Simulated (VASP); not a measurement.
These are PBE GGA with D3 dispersion (Becke-Johnson damping), VASP's PBE PAW potentials (set 64) (plane waves; VASP 6.6.1) values and carry that method's errors.

The input files of a VASP run:

File KPOINTS:
```
Regular mesh
0
gamma
  8 8 8
```

POSCAR:
```
Be2C
1.0
  0.0000000000   2.1384617478   2.1384617478
  2.1384617478   0.0000000000   2.1384617478
  2.1384617478   2.1384617478   0.0000000000
Be C
2 1
Direct
  0.2500000000   0.2500000000   0.2500000000
  0.7500000000   0.7500000000   0.7500000000
  0.0000000000   0.0000000000   0.0000000000
```

### INCAR
```
ALGO=Normal
EDIFF=1E-6
EDIFFG=-0.02
ENCUT=520
GGA=PE
IBRION=2
ISIF=3
ISMEAR=0
IVDW=12
LASPH=.TRUE.
LCHARG=.FALSE.
LREAL=.FALSE.
LWAVE=.FALSE.
NELM=100
NSW=60
PREC=Accurate
SIGMA=0.05
SYSTEM=Be2C
```

POTCAR, in this order: Be C (PBE.64 set). Program: vasp_std.

What VASP printed:

### OUTCAR
```
 ion  position               nearest neighbor table
   1  0.250  0.250  0.250-   3 1.85   3 1.85   3 1.85   3 1.85   2 2.14   2 2.14   2 2.14   2 2.14
                             2 2.14   2 2.14
   2  0.750  0.750  0.750-   3 1.85   3 1.85   3 1.85   3 1.85   1 2.14   1 2.14   1 2.14   1 2.14
                             1 2.14   1 2.14
   3  0.000  0.000  0.000-   2 1.85   2 1.85   2 1.85   1 1.85   2 1.85   1 1.85   1 1.85   1 1.85
  LATTYP: Found a face centered cubic cell.
 ALAT       =     4.2769234956
 Subroutine PRICEL returns:
 Original cell was already a primitive cell.
 Subroutine GETGRP returns: Found 48 space group operations
The static configuration has the point symmetry O_h .
The dynamic configuration has the point symmetry O_h .
 Subroutine INISYM returns: Found 48 space group operations
 Subroutine IBZKPT returns following result:
 Found     29 irreducible k-points:

 Following reciprocal coordinates:
            Coordinates               Weight
  0.000000  0.000000  0.000000      1.000000
  0.125000  0.000000  0.000000      8.000000
  0.250000  0.000000  0.000000      8.000000
  0.375000  0.000000  0.000000      8.000000
  0.500000  0.000000  0.000000      4.000000
  0.125000  0.125000  0.000000      6.000000
  0.250000  0.125000  0.000000     24.000000
  0.375000  0.125000  0.000000     24.000000
  0.500000  0.125000  0.000000     24.000000
 -0.375000  0.125000  0.000000     24.000000
 -0.250000  0.125000  0.000000     24.000000
 -0.125000  0.125000  0.000000     12.000000
  0.250000  0.250000  0.000000      6.000000
  0.375000  0.250000  0.000000     24.000000
  0.500000  0.250000  0.000000     24.000000
 -0.375000  0.250000  0.000000     24.000000
 -0.250000  0.250000  0.000000     12.000000
  0.375000  0.375000  0.000000      6.000000
  0.500000  0.375000  0.000000     24.000000
 -0.375000  0.375000  0.000000     12.000000
  0.500000  0.500000  0.000000      3.000000
...
```

OSZICAR:
```
       N       E                     dE             d eps       ncg     rms          rms(c)
DAV:   1     0.484157396079E+01    0.48416E+01   -0.42022E+03   472   0.926E+02
DAV:   2    -0.181600088832E+02   -0.23002E+02   -0.21832E+02   704   0.128E+02
DAV:   3    -0.185842753643E+02   -0.42427E+00   -0.42427E+00   576   0.186E+01
DAV:   4    -0.185858182175E+02   -0.15429E-02   -0.15429E-02   696   0.115E+00
DAV:   5    -0.185858193478E+02   -0.11303E-05   -0.11303E-05   592   0.221E-02    0.547E+00
DAV:   6    -0.175100078206E+02    0.10758E+01   -0.41078E+00   504   0.116E+01    0.223E+00
DAV:   7    -0.174461461254E+02    0.63862E-01   -0.17558E-01   664   0.340E+00    0.129E+00
DAV:   8    -0.174364424586E+02    0.97037E-02   -0.10450E-02   472   0.155E+00    0.141E-01
DAV:   9    -0.174364844673E+02   -0.42009E-04   -0.59194E-05   760   0.748E-02    0.110E-01
DAV:  10    -0.174365248663E+02   -0.40399E-04   -0.11685E-04   544   0.987E-02    0.110E-02
DAV:  11    -0.174365215561E+02    0.33102E-05   -0.29735E-05   552   0.313E-02    0.251E-03
DAV:  12    -0.174365214618E+02    0.94346E-07   -0.86543E-07   376   0.868E-03
   1 F= -.18408303E+02 E0= -.18408303E+02  d E =-.184083E+02
```

### OUTCAR
```
------------------------ aborting loop because EDIFF is reached ----------------------------------------
 Edisp (eV)   -0.97178
  FORCE on cell =-STRESS in cart. coord.  units (eV):
  Direction    XX          YY          ZZ          XY          YZ          ZX
  --------------------------------------------------------------------------------------
  Total       0.00658     0.00658     0.00658    -0.00000     0.00000     0.00000
  in kB       0.53883     0.53883     0.53883    -0.00000     0.00000     0.00000
  external pressure =        0.54 kB  Pullay stress =        0.00 kB
  volume of cell :       19.56
      direct lattice vectors                 reciprocal lattice vectors
     0.000000000  2.138461748  2.138461748    -0.233812927  0.233812927  0.233812927
     2.138461748  0.000000000  2.138461748     0.233812927 -0.233812927  0.233812927
     2.138461748  2.138461748  0.000000000     0.233812927  0.233812927 -0.233812927
  FREE ENERGIE OF THE ION-ELECTRON SYSTEM (eV)
  ---------------------------------------------------
  free  energy   TOTEN  =       -18.4083026369 eV

  energy  without entropy=      -18.4083026369  energy(sigma->0) =      -18.40830264

 reached required accuracy - stopping structural energy minimisation
```
(Selected blocks of OUTCAR.)

The compound is Be2C in the antifluorite structure. It was relaxed first. The start is the result of an earlier pass.
